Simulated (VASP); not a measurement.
Computed with RPBE GGA, VASP's PBE PAW potentials (set 64) (plane waves; VASP).

Input for VASP

### INCAR
```
ALGO = Normal
EDIFF = 1E-7
ENCUT = 520
GGA = RP
ICHARG = 11
ISMEAR = 0
LASPH = T
LCHARG = F
LMAXMIX = 4
LORBIT = 11
LREAL = F
LWAVE = F
NELM = 100
PREC = Accurate
SIGMA = 0.05
SYSTEM = BaTiO3
```

**POSCAR**
```
BaTiO3
1
    3.9986961756     0.0000000000     0.0000000000
    0.0000000000     3.9986961756     0.0000000000
    0.0000000000    -0.0000000000     4.4592182479
Ba Ti O
1 1 3
Direct
  0.0000000000   0.0000000000   0.0274811994
  0.5000000000   0.5000000000   0.5402763465
  0.5000000000   0.5000000000   0.9426657517
  0.0000000000   0.5000000000   0.4767883512
  0.5000000000   0.0000000000   0.4767883512
```

**KPOINTS**
```
k-points along high-symmetry lines
10
Line-mode
Reciprocal
  0.000000   0.000000   0.000000 ! GAMMA
  0.000000   0.500000   0.000000 ! X

  0.000000   0.500000   0.000000 ! X
  0.500000   0.500000   0.000000 ! M

  0.500000   0.500000   0.000000 ! M
  0.000000   0.000000   0.000000 ! GAMMA

  0.000000   0.000000   0.000000 ! GAMMA
  0.000000   0.000000   0.500000 ! Z

  0.000000   0.000000   0.500000 ! Z
  0.000000   0.500000   0.500000 ! R

  0.000000   0.500000   0.500000 ! R
  0.500000   0.500000   0.500000 ! A

  0.500000   0.500000   0.500000 ! A
  0.000000   0.000000   0.500000 ! Z

  0.000000   0.500000   0.000000 ! X
  0.000000   0.500000   0.500000 ! R

  0.500000   0.500000   0.000000 ! M
  0.500000   0.500000   0.500000 ! A
```

POTCAR, in this order: Ba_sv Ti_sv O (PBE.64 set). Program: vasp_std. Read from the step before: CHGCAR.

The resulting files:

OSZICAR:
```
       N       E                     dE             d eps       ncg     rms          rms(c)
DAV:   1     0.421243262613E+03    0.42124E+03   -0.21500E+04  4320   0.179E+03
DAV:   2     0.125617889838E+02   -0.40868E+03   -0.40158E+03  5016   0.472E+02
DAV:   3    -0.352996609108E+02   -0.47861E+02   -0.46589E+02  6960   0.141E+02
DAV:   4    -0.374860893088E+02   -0.21864E+01   -0.21850E+01  5672   0.287E+01
DAV:   5    -0.375819282234E+02   -0.95839E-01   -0.95838E-01  6136   0.437E+00
DAV:   6    -0.375828898426E+02   -0.96162E-03   -0.96162E-03  5800   0.497E-01
DAV:   7    -0.375829047006E+02   -0.14858E-04   -0.14858E-04  6128   0.606E-02
DAV:   8    -0.375829049802E+02   -0.27964E-06   -0.27963E-06  5848   0.647E-03
DAV:   9    -0.375829049848E+02   -0.46298E-08   -0.46527E-08  4104   0.872E-04
   1 F= -.37582905E+02 E0= -.37582905E+02  d E =-.380038E-29
```

**OUTCAR**
```
 val. band max:        3.5951143680   @ k =   0.5000   0.5000   0.5000

 cond. band min:       5.3825830891   @ k =   0.0000   0.0000   0.0000



 k-point     1 :       0.0000    0.0000    0.0000
  band No.  band energies     occupation
      1     -53.3702      2.00000
      2     -29.6846      2.00000
      3     -29.4702      2.00000
      4     -29.4702      2.00000
      5     -22.0787      2.00000
      6     -13.5422      2.00000
      7     -13.0641      2.00000
      8     -12.7604      2.00000
      9      -7.2498      2.00000
     10      -7.1620      2.00000
     11      -7.1620      2.00000
     12       0.7801      2.00000
     13       0.9949      2.00000
     14       0.9949      2.00000
     15       1.4554      2.00000
     16       1.4554      2.00000
     17       2.0719      2.00000
     18       2.1127      2.00000
     19       2.9181      2.00000
     20       2.9181      2.00000
     21       5.3826      0.00000
     22       6.3187      0.00000
     23       6.3187      0.00000
     24       7.3942      0.00000

 k-point     2 :       0.0000    0.0556    0.0000
  band No.  band energies     occupation
      1     -53.3702      2.00000
      2     -29.6845      2.00000
      3     -29.4717      2.00000
      4     -29.4702      2.00000
      5     -22.0761      2.00000
      6     -13.5412      2.00000
      7     -13.0617      2.00000
      8     -12.7595      2.00000
      9      -7.2481      2.00000
     10      -7.1584      2.00000
     11      -7.1577      2.00000
     12       0.7741      2.00000
     13       0.9471      2.00000
     14       0.9981      2.00000
     15       1.4159      2.00000
     16       1.4366      2.00000
     17       2.0618      2.00000
     18       2.1184      2.00000
     19       2.8717      2.00000
     20       2.8903      2.00000
     21       5.4398      0.00000
     22       6.2632      0.00000
     23       6.3188      0.00000
     24       7.4767      0.00000

...
```

The density is held fixed in this step, so its total energy and stress have no physical meaning. Unless said otherwise, spin-orbit coupling is left out, though it shifts the bands of the heavy elements here.

The compound is BaTiO3 in the tetragonal perovskite structure. It was relaxed first, which changed the volume by +11 %.
